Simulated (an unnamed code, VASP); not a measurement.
# H23C11 (amorphous polyisobutylene at 580 K): VASP beside the unnamed code, part 2 of 2

Aim: how closely do two programs agree when they are given the same cell, functional and k mesh? Of the first pair: The structure shown is the start of the unnamed-code relaxation below; VASP solves that cell, so the two are compared at the walk's first step.

VASP 6.6.1 and the unnamed code.

So far. Step 3 (VASP: single point, LDA, start cell, pair 1): The run ends at a pressure of 7.98 GPa, with forces up to 0.82 eV/Å.

**4. Side by side**

Known differences besides the potentials themselves: the two LDA forms differ slightly; fixed occupations in the unnamed code, narrow Gaussian smearing in VASP; the cutoff is 420 eV in the unnamed code and 520 eV in VASP (PREC = Accurate, projectors in real space); VASP's log shows a relativistic correction to its local exchange, the unnamed code's none. Total energies have different zeros and are not compared.

Forces on 9 of the 136 atoms, those with the largest forces and the largest differences (eV/Å; atoms numbered as in POSCAR):

```csv
atom,"unnamed code x, y, z","VASP x, y, z"
H46,"0.347, 0.592, -0.362","0.368, 0.628, -0.383"
H54,"-0.260, -0.659, 0.292","-0.275, -0.697, 0.309"
H57,"0.052, 0.697, 0.230","0.056, 0.748, 0.247"
H72,"0.457, -0.579, 0.029","0.490, -0.620, 0.031"
H95,"0.718, 0.245, 0.003","0.768, 0.262, 0.003"
H99,"-0.513, 0.230, 0.518","-0.545, 0.244, 0.550"
H101,"-0.339, 0.133, -0.680","-0.361, 0.141, -0.725"
H105,"0.501, 0.563, 0.116","0.532, 0.597, 0.123"
H121,"-0.533, 0.252, -0.480","-0.568, 0.269, -0.510"
```

The forces differ by 23 meV/Å r.m.s., which is 6.2 % of the r.m.s. force of 0.379 eV/Å (both taken over all components).

**5. The unnamed code: relaxation, LDA**

This run makes the geometry at which the two programs are then compared.

The structure compared here is the end of the unnamed-code relaxation.

This is the run of step 2 again, met here at its other cell.

**6. VASP: single point, LDA, relaxed atoms in a fixed cell, pair 2**

The same cell, functional (in two slightly different forms) and mesh now go to VASP, with its own data sets.

The input, INCAR:

```
SYSTEM = H23C11
PREC = Accurate
ENCUT = 600
EDIFF = 1E-06
NELM = 120
ISMEAR = 0
SIGMA = 0.01
LREAL = Auto
ALGO = Normal
GGA = CA
NBANDS = 229
LORBIT = 11
LWAVE = .FALSE.
LCHARG = .FALSE.
ISIF = 2
LASPH = .TRUE.
GGA_COMPAT = .FALSE.
EFERMI = MIDGAP
```

The input, POSCAR:

```
H23C11
1.0
    9.7124700000     -0.0718100000      0.3706500000
   -0.0718100000     10.3617200000     -0.3998800000
    0.3706500000     -0.3998800000     10.0015300000
C H
44 92
Direct
    0.7900400000      0.5531500000      0.4925700000
    0.8713500000      0.4997700000      0.5975300000
    0.8059300000      0.3875200000      0.6706100000
    0.9076000000      0.3548000000      0.7696800000
    0.7899000000      0.2742700000      0.5681500000
    0.6652400000      0.4319000000      0.7361900000
    0.5829800000      0.3615600000      0.8472300000
    0.5797800000      0.2160400000      0.8180800000
    0.6460800000      0.3943500000      0.9802700000
    0.4382100000      0.4203600000      0.8522500000
    0.3049300000      0.3671500000      0.9221100000
    0.2007100000      0.4733800000      0.9136900000
    0.2557100000      0.2468500000      0.8411800000
    0.3270400000      0.3435300000      0.0677800000
    0.2087500000      0.3213800000      0.1748200000
    0.1331600000      0.4455700000      0.2226400000
    0.1033400000      0.2230400000      0.1244300000
    0.2697000000      0.2615700000      0.2929300000
    0.3565200000      0.3372500000      0.3949200000
    0.4208900000      0.2369500000      0.4725400000
    0.2679000000      0.4224000000      0.4962400000
    0.4725500000      0.4183700000      0.3344000000
    0.7271900000      0.0017000000      0.4043200000
    0.8070200000      0.9472000000      0.2789300000
    0.7448300000      0.9767700000      0.1497300000
    0.7159200000      0.1206800000      0.1519500000
    0.6076500000      0.9061700000      0.1366600000
    0.8449700000      0.9487700000      0.0261900000
    0.9123400000      0.8182000000      0.9846500000
    0.0213500000      0.7879800000      0.0785600000
[... 100 atom lines left out ...]
    0.4279700000      0.6682400000      0.4370000000
    0.4385100000      0.8331700000      0.3976800000
    0.5773500000      0.7631300000      0.4714100000
    0.4083300000      0.7393300000      0.8111200000
    0.5671600000      0.7230300000      0.7093400000
    0.4270900000      0.6150300000      0.6786500000
```

The input, KPOINTS:

```
Automatic mesh
0
Gamma
1 1 1
0 0 0
```

Potentials, in the order of the species: C and H (LDA family, release 64).

Command:

```console
> export OMP_NUM_THREADS=3
> mpirun -np 1 vasp_gam
```

Numbers of over 12 decimals in the logs are rounded to 6 here.

Log:

```text
[... set-up lines as in an earlier step ...]
 entering main loop
       N       E                     dE             d eps       ncg     rms          rms(c)
DAV:   1     0.154771553115E+04    0.15477E+04   -0.14690E+05   458   0.122E+03
DAV:   2    -0.666541010789E+03   -0.22143E+04   -0.20690E+04   575   0.263E+02
DAV:   3    -0.862000512162E+03   -0.19546E+03   -0.19367E+03   580   0.761E+01
DAV:   4    -0.866755077189E+03   -0.47546E+01   -0.47407E+01   596   0.136E+01
[...]
DAV:  16    -0.783489982921E+03   -0.24188E-05   -0.28681E-05   540   0.189E-02    0.876E-03
DAV:  17    -0.783489983456E+03   -0.53478E-06   -0.15332E-05   604   0.121E-02    0.582E-03
DAV:  18    -0.783489984275E+03   -0.81867E-06   -0.98958E-06   580   0.736E-03
   1 F= -.78348998E+03 E0= -.78348998E+03  d E =0.000000E+00
```

Parts of OUTCAR (step 6):

```text
  FREE ENERGIE OF THE ION-ELECTRON SYSTEM (eV)
  ---------------------------------------------------
  free  energy   TOTEN  =      -783.4899842749 eV

  energy  without entropy=     -783.4899842749  energy(sigma->0) =     -783.48998427
```

The run ends at a pressure of 0.78 GPa, with forces up to 0.065 eV/Å.

**7. Side by side**

What differs besides the data sets and the points named for the pairs above, as far as they apply: the cutoff is 420 eV in the unnamed code and 600 eV in VASP (PREC = Accurate, projectors in real space). Total energies have different zeros and are not compared.

Both answers:

```csv
quantity,unnamed code,VASP,difference
pressure (GPa),0.63,0.78,-0.16
gap on the k mesh (eV),5.087,5.087,0.000
```

Forces on 10 of the 136 atoms, those with the largest forces and the largest differences (eV/Å; atoms numbered as in POSCAR):

```csv
atom,"unnamed code x, y, z","VASP x, y, z"
H56,"-0.004, 0.004, -0.017","-0.033, 0.008, -0.053"
H57,"0.005, 0.015, -0.003","0.009, 0.059, 0.013"
H64,"0.006, 0.005, -0.008","-0.007, 0.009, -0.055"
H68,"-0.007, 0.002, -0.008","0.005, 0.041, 0.017"
H73,"0.016, 0.004, 0.004","0.042, 0.039, 0.020"
H102,"-0.023, -0.002, -0.006","-0.048, 0.013, -0.042"
H103,"0.014, 0.010, 0.005","0.047, 0.040, 0.007"
H110,"0.008, -0.006, -0.004","0.025, -0.051, -0.015"
H115,"-0.009, 0.000, -0.019","-0.028, 0.014, -0.057"
H118,"0.009, -0.005, -0.022","-0.021, 0.008, -0.057"
```

The forces differ by 22 meV/Å r.m.s., which is 84.7 % of the r.m.s. force of 0.025 eV/Å (both taken over all components). A gap on the mesh is an upper bound, since the band edges may lie between its points.

**8. Outcome**

```yaml
r_m_s_force_difference_single_point_lda_start_cell_pair_1: 6.2 % of the r.m.s. force
r_m_s_force_difference_single_point_lda_relaxed_atoms_in_a_fixed_cell_pair_2: 22 meV/Å
```

**Reading.** The r.m.s. force difference is 6.2 % of the r.m.s. force (single point, LDA, start cell, pair 1), beyond the 3 % picked in this series as the mark of a large difference. What causes the difference of the single point, LDA, start cell, pair 1 pair stays open here. What causes the difference of the single point, LDA, relaxed atoms in a fixed cell, pair 2 pair stays open here. How closely two codes agree says nothing of how well the functional describes the real material.

[Lines on the potential files, build, host, timing and source positions are cut from VASP's logs without a mark.]

[Logs are printed without paths, hosts, clocks, repeated set-up lines and the standing remarks that a program may print on its own settings, such as how far it seeks lower states.]

[Hosts, paths, dates, database ids (printed as entryN), source tags and the programs' standing remarks are cut or masked in the printed files.]

[VASP runs that did not converge can be left out without a line of their own.]
